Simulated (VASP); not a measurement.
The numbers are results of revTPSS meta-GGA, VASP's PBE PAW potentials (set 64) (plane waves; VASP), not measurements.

A VASP calculation is set up with these files.

File KPOINTS:
```
Automatic mesh
0
Gamma
1 1 1
0 0 0
```

**POSCAR**
```
Na atom
1
   12.0000000000     0.0000000000     0.0000000000
    0.0000000000    12.5000000000     0.0000000000
    0.0000000000     0.0000000000    13.0000000000
Na
1
Direct
  0.0000000000   0.0000000000   0.0000000000
```

### INCAR
```
# general
SYSTEM   =  Na atom
PREC     =  Normal
ENCUT    =  520   # plane-wave cut-off (eV)
LREAL    =  .FALSE.   # projection in real space or not
LASPH    =  .TRUE.   # aspherical one-centre terms
ISYM     =  0

# electronic loop
EDIFF    =  1E-6
NELM     =  200   # most electronic steps
ALGO     =  All
LMIXTAU  =  .TRUE.

# smearing
ISMEAR   =  0
SIGMA    =  0.01   # width (eV)

# functional
METAGGA  =  RTPSS

# spin
ISPIN    =  2
MAGMOM   =  1
NUPDOWN  =  1

# output
LWAVE    =  .FALSE.
LCHARG   =  .FALSE.
LORBIT   =  10
```

POTCAR, in this order: Na_pv (PBE.64 set). Program: vasp_gam. Read from the step before: WAVECAR.

The resulting files:

### OUTCAR
```
 ion  position               nearest neighbor table
   1  0.000  0.000  0.000-
 Subroutine IBZKPT returns following result:
 Found      1 irreducible k-points:

 Following reciprocal coordinates:
            Coordinates               Weight
  0.000000  0.000000  0.000000      1.000000
   k-points           NKPTS =      1   k-points in BZ     NKDIM =      1   number of bands    NBANDS=      8
   number of dos      NEDOS =    301   number of ions     NIONS =      1
   total plane-waves  NPLWV = 392000
   dimension x,y,z NGX =    70 NGY =   70 NGZ =   80
   dimension x,y,z NGXF=   140 NGYF=  140 NGZF=  160
   ions per type =               1
   PREC   = normal    normal or accurate (medium, high low for compatibility)
   ISTART =      1    job   : 0-new  1-cont  2-samecut
   ICHARG =      0    charge: 1-file 2-atom 10-const
   ISPIN  =      2    spin polarized calculation?
   LNONCOLLINEAR =      F non collinear calculations
   LSORBIT =      F    spin-orbit coupling
   INIWAV =      1    electr: 0-lowe 1-rand  2-diag
   ENCUT  =  520.0 eV  38.22 Ry    6.18 a.u.  22.31 23.24 24.17*2*pi/ulx,y,z
   NELM   =    200;   NELMIN=  2; NELMDL=  0     # of ELM steps
   EDIFF  = 0.1E-05   stopping-criterion for ELM
   LREAL  =      F    real-space projection
   NLSPLINE    = F    spline interpolate recip. space projectors
   LMAXMIX     =    2 max onsite mixed and CHGCAR
   VOSKOWN=      0    Vosko Wilk Nusair interpolation
   EDIFFG = 0.1E-04   stopping-criterion for IOM
   NSW    =      0    number of steps for IOM
   NBLOCK =      1;   KBLOCK =      1    inner block; outer block
   IBRION =     -1    ionic relax: 0-MD 1-quasi-New 2-CG
   NFREE  =      0    steps in history (QN), initial steepest desc. (CG)
   ISIF   =      2    stress and relaxation
   ISYM   =      0    0-nonsym 1-usesym 2-fastsym
   TEIN   =    0.0    initial temperature
   TEBEG  =    0.0;   TEEND  =   0.0 temperature during run
   SMASS  =  -3.00    Nose mass-parameter (am)
   PSTRESS=    0.0 pullay stress
   NELECT =       7.0000    total number of electrons
   EFERMI =   0.00;   METHOD = LEGACY
   ISMEAR =     0;   SIGMA  =   0.01  broadening in eV -4-tet -1-fermi 0-gaus
   IALGO  =     58    algorithm
   LDIAG  =      T    sub-space diagonalisation (order eigenvalues)
   IMIX   =      4    mixing-type and parameters
     AMIX     =   0.40;   BMIX     =  1.00
     AMIX_MAG =   1.60;   BMIX_MAG =  1.00
     AMIN     =   0.10
   METAGGA = RTPSS    functional components
   VOSKOWN =     0    Vosko Wilk Nusair interpolation
   LHFCALC =     F    Hartree Fock is set to
   LHFONE  =     F    Hartree Fock one center treatment
   AEXX    =    0.0000 exact exchange contribution
   IVDW    =     0    specifies the selected vdW correction
   LEPSILON=     F    determine dielectric tensor
   LRPA    =     F    only Hartree local field effects (RPA)
  energy-cutoff  :      520.00
  volume of cell :     1950.00
      direct lattice vectors                 reciprocal lattice vectors
    12.000000000  0.000000000  0.000000000     0.083333333  0.000000000  0.000000000
     0.000000000 12.500000000  0.000000000     0.000000000  0.080000000  0.000000000
     0.000000000  0.000000000 13.000000000     0.000000000  0.000000000  0.076923077
 k-point     1 :   0.0000 0.0000 0.0000  plane waves:   26244
 maximum number of plane-waves:     26244
```

### OSZICAR
```
       N       E                     dE             d eps       ncg     rms           ort
SDA:   1    -0.166848034174E+01   -0.16685E+01    0.00000E+00     8   0.511E-01   0.000E+00
CGA:   2    -0.168509144669E+01   -0.16611E-01   -0.16596E-01     8   0.102E-01   0.133E-03
CGA:   3    -0.168713632412E+01   -0.20449E-02   -0.20435E-02     8   0.267E-02  -0.100E-03
CGA:   4    -0.168769068232E+01   -0.55436E-03   -0.55435E-03     8   0.697E-03  -0.636E-05
CGA:   5    -0.168782557026E+01   -0.13489E-03   -0.13538E-03     8   0.132E-03   0.301E-04
CGA:   6    -0.168786065816E+01   -0.35088E-04   -0.35581E-04     8   0.598E-04  -0.994E-05
CGA:   7    -0.168787100999E+01   -0.10352E-04   -0.10612E-04     8   0.186E-04   0.116E-04
CGA:   8    -0.168787667673E+01   -0.56667E-05   -0.56175E-05     8   0.698E-05   0.121E-05
SDA:   9    -0.168787878748E+01   -0.21108E-05   -0.31847E-05     8   0.918E-05  -0.507E-05
SDA:  10    -0.168787925460E+01   -0.46712E-06   -0.93125E-06     8   0.160E-05   0.342E-05
   1 F= -.16878793E+01 E0= -.16878793E+01  d E =-.179830E-38  mag=     1.0000
```

**OUTCAR**
```
------------------------ aborting loop because EDIFF is reached ----------------------------------------
  FORCE on cell =-STRESS in cart. coord.  units (eV):
  Direction    XX          YY          ZZ          XY          YZ          ZX
  --------------------------------------------------------------------------------------
  Total       -0.0099213     -0.0096010     -0.0317770     -0.0000000      0.0000114     -0.0000047
  in kB       -0.0081516     -0.0078885     -0.0261089     -0.0000000      0.0000094     -0.0000039
  external PRESSURE =      -0.0140497 kB  Pullay stress =       0.0000000 kB
  volume of cell :     1950.00
      direct lattice vectors                 reciprocal lattice vectors
    12.000000000  0.000000000  0.000000000     0.083333333  0.000000000  0.000000000
     0.000000000 12.500000000  0.000000000     0.000000000  0.080000000  0.000000000
     0.000000000  0.000000000 13.000000000     0.000000000  0.000000000  0.076923077
 POSITION                                       TOTAL-FORCE (eV/Angst)
 -----------------------------------------------------------------------------------
      0.00000      0.00000      0.00000         0.000000      0.000000     -0.000000
 -----------------------------------------------------------------------------------
    total drift:                                0.000000      0.000000     -0.000000
  FREE ENERGIE OF THE ION-ELECTRON SYSTEM (eV)
  ---------------------------------------------------
  free  energy   TOTEN  =        -1.6878792546 eV

  energy  without entropy=       -1.6878792546  energy(sigma->0) =       -1.68787925

 total charge

# of ion       s       p       d       tot
------------------------------------------
    1        0.104   5.950   0.000   6.055

 magnetization (x)

# of ion       s       p       d       tot
------------------------------------------
    1        0.104   0.001   0.000   0.105
```
(Selected blocks of OUTCAR.)

The atom is in its doublet ground state, with a filled 2p shell and one 3s electron.

The cell is a free atom in a box.
